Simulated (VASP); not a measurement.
These are LDA (Ceperley-Alder, Perdew-Zunger), VASP's LDA PAW potentials (set 64) (plane waves; VASP) values and carry that method's errors.

A VASP calculation is set up with these files.

**INCAR**
```
# general
SYSTEM  = TiSe2
PREC    = Accurate
ENCUT   = 400
LREAL   = .FALSE.
LASPH   = .TRUE.

# electronic loop
EDIFF   = 1E-7
NELM    = 100
ALGO    = Normal
LMAXMIX = 4

# smearing
ISMEAR  = -5

# ions
ISIF    = 2

# output
LWAVE   = .FALSE.
LCHARG  = .TRUE.
LORBIT  = 11
NEDOS   = 601

# other
LEFG    = .TRUE.
```

KPOINTS:
```
Automatic mesh
0
Gamma
11 11 6
0 0 0
```

File POSCAR:
```
TiSe2
1.0
  1.7211662336  -2.9811474297   0.0000000000
  1.7211662336   2.9811474297   0.0000000000
  0.0000000000   0.0000000000   5.7666863871
Ti Se
1 2
Cart
  1.7211662336  -2.9811474297   0.0000000000
  1.7211662336   0.9937177973   1.5376143012
  1.7211662336  -0.9937177973   4.2290720859
```

POTCAR, in this order: Ti_sv Se (LDA.64 set). Program: vasp_std.

Output

**OUTCAR**
```
 ion  position               nearest neighbor table
   1  0.000  0.000  0.000-   2 2.51   3 2.51   3 2.51   2 2.51   3 2.51   2 2.51
   2  0.333  0.667  0.267-   1 2.51   1 2.51   1 2.51
   3  0.667  0.333  0.733-   1 2.51   1 2.51   1 2.51
  LATTYP: Found a hexagonal cell.
 ALAT       =     3.4423325233
 C/A-ratio  =     1.6752264193
 Subroutine PRICEL returns:
 Original cell was already a primitive cell.
 Subroutine GETGRP returns: Found 12 space group operations
The static configuration has the point symmetry D_3d.
The dynamic configuration has the point symmetry D_3d.
 Subroutine INISYM returns: Found 12 space group operations
 Subroutine IBZKPT returns following result:
 Found     84 irreducible k-points:

 Following reciprocal coordinates:
            Coordinates               Weight
  0.000000  0.000000  0.000000      1.000000
  0.090909  0.000000  0.000000      6.000000
  0.181818 -0.000000  0.000000      6.000000
  0.272727  0.000000  0.000000      6.000000
  0.363636 -0.000000  0.000000      6.000000
  0.454545 -0.000000  0.000000      6.000000
  0.090909  0.090909  0.000000      6.000000
...
```

### OSZICAR
```
       N       E                     dE             d eps       ncg     rms          rms(c)
DAV:   1     0.176982020600E+03    0.17698E+03   -0.10194E+04  2688   0.124E+03
DAV:   2    -0.735949418694E+01   -0.18434E+03   -0.18301E+03  3112   0.341E+02
DAV:   3    -0.226023321147E+02   -0.15243E+02   -0.15200E+02  3896   0.927E+01
DAV:   4    -0.230280525099E+02   -0.42572E+00   -0.42554E+00  3584   0.155E+01
DAV:   5    -0.230417093279E+02   -0.13657E-01   -0.13656E-01  3992   0.230E+00    0.129E+01
DAV:   6    -0.219357963562E+02    0.11059E+01   -0.43632E+01  3664   0.480E+01    0.107E+01
DAV:   7    -0.205871353990E+02    0.13487E+01   -0.26811E+01  3784   0.340E+01    0.493E+00
DAV:   8    -0.203780366291E+02    0.20910E+00   -0.33418E+00  3376   0.135E+01    0.179E+00
DAV:   9    -0.203363082766E+02    0.41728E-01   -0.33451E-01  3384   0.451E+00    0.385E-01
DAV:  10    -0.203359955090E+02    0.31277E-03   -0.17708E-02  3256   0.115E+00    0.212E-01
DAV:  11    -0.203369011753E+02   -0.90567E-03   -0.14728E-02  3992   0.743E-01    0.169E-01
DAV:  12    -0.203360627407E+02    0.83843E-03   -0.29906E-03  3728   0.348E-01    0.367E-02
DAV:  13    -0.203360640731E+02   -0.13324E-05   -0.36556E-05  2952   0.520E-02    0.178E-02
DAV:  14    -0.203360224532E+02    0.41620E-04   -0.27258E-05  4208   0.333E-02    0.507E-03
DAV:  15    -0.203360154753E+02    0.69778E-05   -0.12392E-06  2960   0.694E-03    0.218E-03
DAV:  16    -0.203360110641E+02    0.44112E-05   -0.62457E-07  3000   0.437E-03    0.561E-04
DAV:  17    -0.203360114010E+02   -0.33686E-06   -0.22888E-08  1544   0.119E-03    0.502E-04
DAV:  18    -0.203360115900E+02   -0.18902E-06   -0.56749E-09  1536   0.517E-04    0.323E-04
DAV:  19    -0.203360120766E+02   -0.48655E-06   -0.61416E-09  1480   0.654E-04    0.151E-04
DAV:  20    -0.203360120905E+02   -0.13991E-07   -0.10077E-09  1472   0.234E-04
   1 F= -.20336012E+02 E0= -.20336012E+02  d E =0.000000E+00
```

**OUTCAR**
```
------------------------ aborting loop because EDIFF is reached ----------------------------------------
  FORCE on cell =-STRESS in cart. coord.  units (eV):
  Direction    XX          YY          ZZ          XY          YZ          ZX
  --------------------------------------------------------------------------------------
  Total        0.0126496      0.0126496      0.0299097      0.0000000      0.0000000     -0.0000000
  in kB        0.3424724      0.3424724      0.8097663      0.0000000      0.0000000     -0.0000000
  external PRESSURE =       0.4982370 kB  Pullay stress =       0.0000000 kB
  volume of cell :       59.18
      direct lattice vectors                 reciprocal lattice vectors
     1.721166234 -2.981147430  0.000000000     0.290500703 -0.167720655  0.000000000
     1.721166234  2.981147430  0.000000000     0.290500703  0.167720655  0.000000000
     0.000000000  0.000000000  5.766686387     0.000000000  0.000000000  0.173409812
  FREE ENERGIE OF THE ION-ELECTRON SYSTEM (eV)
  ---------------------------------------------------
  free  energy   TOTEN  =       -20.3360120905 eV

  energy  without entropy=      -20.3360120905  energy(sigma->0) =      -20.33601209

 total charge

# of ion       s       p       d       tot
------------------------------------------
    1        2.186   6.178   1.923  10.287
    2        1.478   2.363   0.043   3.885
    3        1.478   2.363   0.043   3.885
--------------------------------------------------
tot          5.143  10.904   2.009  18.056

 Electric field gradients after diagonalization (V/A^2)
 (convention: |V_zz| > |V_xx| > |V_yy|)
----------------------------------------------------------------------
 ion       V_xx      V_yy      V_zz     asymmetry (V_yy - V_xx)/ V_zz
----------------------------------------------------------------------
   1      14.155    14.151   -28.306       0.000
   2       6.529     6.528   -13.057       0.000
   3       6.529     6.528   -13.057       0.000
```
(Selected blocks of OUTCAR.)

**OUTCAR**
```
 val. band max:        6.1145659004   @ k =   0.0000   0.0000   0.5000

 cond. band min:       5.7020916258   @ k =   0.4545  -0.0000   0.3333


 Fermi energy:         5.7700146466

 k-point     1 :       0.0000    0.0000    0.0000
  band No.  band energies     occupation
      1     -50.9365      2.00000
      2     -27.5886      2.00000
      3     -27.5541      2.00000
      4     -27.5541      2.00000
      5      -8.6548      2.00000
      6      -6.8853      2.00000
      7      -0.1360      2.00000
      8       3.4696      2.00000
      9       3.4696      2.00000
     10       6.2633      0.96496
     11       6.2633     -0.33481
     12       6.2828     -0.10821
     13       6.2937      0.00000
     14       6.4778      0.00000
     15       6.4778      0.00000
     16       9.2012      0.00000

 k-point     2 :       0.0909    0.0000    0.0000
  band No.  band energies     occupation
      1     -50.9353      2.00000
      2     -27.5863      2.00000
      3     -27.5643      2.00000
      4     -27.5564      2.00000
      5      -8.5536      2.00000
      6      -6.8521      2.00000
      7      -0.0046      2.00000
      8       3.2385      2.00000
      9       3.4971      2.00000
     10       5.3392      1.99528
     11       5.7352      1.67688
     12       6.1713     -0.10577
     13       6.2474      0.00000
     14       6.7861      0.00000
     15       6.9007      0.00000
     16       9.0081      0.00000

 k-point     3 :       0.1818   -0.0000    0.0000
  band No.  band energies     occupation
      1     -50.9328      2.00000
      2     -27.5916      2.00000
      3     -27.5800      2.00000
      4     -27.5625      2.00000
      5      -8.2635      2.00000
      6      -6.7630      2.00000
      7       0.3747      2.00000
      8       2.7051      2.00000
      9       3.5564      2.00000
     10       3.8911      2.00000
     11       5.1512      2.00000
     12       5.6102      1.92074
     13       6.1370      0.00000
...
```

For a metal the tetrahedron method with Blöchl corrections gives inexact stress and forces.

The compound is TiSe2 in the 1T layered structure. It was relaxed first, which changed the volume by -9 %.
